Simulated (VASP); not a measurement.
All values below come from LDA (Ceperley-Alder, Perdew-Zunger), VASP's LDA PAW potentials (set 64) (plane waves; VASP).

VASP ran on this input.

**KPOINTS**
```
Automatic
0
gamma
14 14 14
0 0 0
```

File POSCAR:
```
MnPd
2.9165450
  0.9999998845   0.0000000000   0.0000000000
  0.0000000000   0.9999998845   0.0000000000
  0.0000000000   0.0000000000   0.9999998845
Mn Pd
1 1
Cart
  0.0000000000   0.0000000000   0.0000000000
  0.4999999422   0.4999999422   0.4999999422
```

### INCAR
```
! general
SYSTEM   =  MnPd
PREC     =  Accurate
ENCUT    =  400
LREAL    =  .FALSE.
LASPH    =  .TRUE.

! electronic loop
EDIFF    =  1E-7
NELM     =  100
ALGO     =  Normal
LMAXMIX  =  4

! smearing
ISMEAR   =  -5

! ions
ISIF     =  2

! output
LWAVE    =  .FALSE.
LCHARG   =  .TRUE.
LORBIT   =  11
NEDOS    =  601
```

POTCAR, in this order: Mn_pv Pd (LDA.64 set). Program: vasp_std.

The run wrote:

**OSZICAR**
```
       N       E                     dE             d eps       ncg     rms          rms(c)
DAV:   1     0.152322488567E+03    0.15232E+03   -0.11401E+04  3743   0.150E+03
DAV:   2    -0.134969345985E+02   -0.16582E+03   -0.16347E+03  3999   0.383E+02
DAV:   3    -0.176949897126E+02   -0.41981E+01   -0.41597E+01  3733   0.733E+01
DAV:   4    -0.177493157173E+02   -0.54326E-01   -0.54278E-01  3936   0.769E+00
DAV:   5    -0.177504708704E+02   -0.11552E-02   -0.11561E-02  3775   0.122E+00    0.189E+01
DAV:   6    -0.226000947116E+02   -0.48496E+01   -0.78964E+01  3635   0.843E+01    0.334E+01
DAV:   7    -0.157310899121E+02    0.68690E+01   -0.57915E+01  3958   0.843E+01    0.570E+00
DAV:   8    -0.155878575977E+02    0.14323E+00   -0.93498E-01  3614   0.976E+00    0.251E+00
DAV:   9    -0.155434499946E+02    0.44408E-01   -0.20457E-01  3987   0.393E+00    0.375E-01
DAV:  10    -0.155431025211E+02    0.34747E-03   -0.70330E-03  3635   0.120E+00    0.173E-01
DAV:  11    -0.155431140529E+02   -0.11532E-04   -0.82849E-04  3966   0.240E-01    0.616E-02
DAV:  12    -0.155430689984E+02    0.45054E-04   -0.18873E-04  3663   0.135E-01    0.220E-02
DAV:  13    -0.155430673793E+02    0.16191E-05   -0.12468E-05  3663   0.356E-02    0.704E-03
DAV:  14    -0.155430694492E+02   -0.20699E-05   -0.84286E-07  3619   0.116E-02    0.305E-03
DAV:  15    -0.155430714589E+02   -0.20097E-05   -0.37996E-07  2703   0.664E-03    0.428E-04
DAV:  16    -0.155430717870E+02   -0.32802E-06   -0.19167E-08  1807   0.124E-03    0.211E-04
DAV:  17    -0.155430716570E+02    0.12996E-06   -0.34449E-09  1800   0.753E-04    0.992E-05
DAV:  18    -0.155430716196E+02    0.37342E-07   -0.62666E-10  1800   0.274E-04
   1 F= -.15543072E+02 E0= -.15543072E+02  d E =0.000000E+00
```

**OUTCAR**
```
------------------------ aborting loop because EDIFF is reached ----------------------------------------
  FORCE on cell =-STRESS in cart. coord.  units (eV):
  Direction    XX          YY          ZZ          XY          YZ          ZX
  --------------------------------------------------------------------------------------
  Total        0.0030373      0.0030373      0.0030373      0.0000000      0.0000000      0.0000000
  in kB        0.1961548      0.1961548      0.1961548      0.0000000      0.0000000      0.0000000
  external PRESSURE =       0.1961548 kB  Pullay stress =       0.0000000 kB
  volume of cell :       24.81
      direct lattice vectors                 reciprocal lattice vectors
     2.916544663  0.000000000  0.000000000     0.342871485  0.000000000  0.000000000
     0.000000000  2.916544663  0.000000000     0.000000000  0.342871485  0.000000000
     0.000000000  0.000000000  2.916544663     0.000000000  0.000000000  0.342871485
  FREE ENERGIE OF THE ION-ELECTRON SYSTEM (eV)
  ---------------------------------------------------
  free  energy   TOTEN  =       -15.5430716196 eV

  energy  without entropy=      -15.5430716196  energy(sigma->0) =      -15.54307162

 total charge

# of ion       s       p       d       tot
------------------------------------------
    1        0.357   6.301   5.138  11.795
    2        0.614   0.702   8.497   9.813
--------------------------------------------------
tot          0.971   7.003  13.635  21.609
```
(Selected blocks of OUTCAR.)

OUTCAR:
```
 val. band max:       10.9912456087   @ k =   0.5000   0.5000   0.0714

 cond. band min:      10.8480254857   @ k =   0.2143   0.1429   0.0000


 Fermi energy:        10.8990085076

 k-point     1 :       0.0000    0.0000    0.0000
  band No.  band energies     occupation
      1     -36.5154      2.00000
      2     -36.5154      2.00000
      3     -36.5154      2.00000
      4       2.4919      2.00000
      5       4.9601      2.00000
      6       4.9601      2.00000
      7       7.8457      2.00000
      8       7.8457      2.00000
      9       7.8457      2.00000
     10      10.7267      2.00000
     11      10.7267      2.00000
     12      11.9944      0.00000
     13      11.9944      0.00000
     14      11.9944      0.00000
     15      20.3876      0.00000

 k-point     2 :       0.0714    0.0000    0.0000
  band No.  band energies     occupation
      1     -36.5198      2.00000
      2     -36.5153      2.00000
      3     -36.5153      2.00000
      4       2.6005      2.00000
      5       5.0050      2.00000
      6       5.0296      2.00000
      7       7.8275      2.00000
      8       7.8275      2.00000
      9       7.8755      2.00000
     10      10.6610      2.00000
     11      10.7518      2.00000
     12      11.8726      0.00000
     13      11.8726      0.00000
     14      11.9539      0.00000
     15      19.8479      0.00000

 k-point     3 :       0.1429    0.0000    0.0000
  band No.  band energies     occupation
      1     -36.5317      2.00000
      2     -36.5146      2.00000
      3     -36.5146      2.00000
      4       2.9176      2.00000
      5       5.1367      2.00000
      6       5.2301      2.00000
      7       7.7777      2.00000
      8       7.7777      2.00000
      9       7.9624      2.00000
     10      10.4711      2.00000
     11      10.8229      2.01758
     12      11.5571     -0.00379
     13      11.5571      0.00000
     14      11.8372      0.00000
     15      18.5575      0.00000
...
```

For a metal the tetrahedron method with Blöchl corrections gives inexact stress and forces.

The structure comes from a computed database's MnPd entry (Pm-3m); how it stands against other phases isn't given here. It was relaxed first, which changed the volume by -18 %. The run is not spin-polarised, so no magnetic state was tried. The electron count is odd and the run is not spin-polarised, which forces a metal.
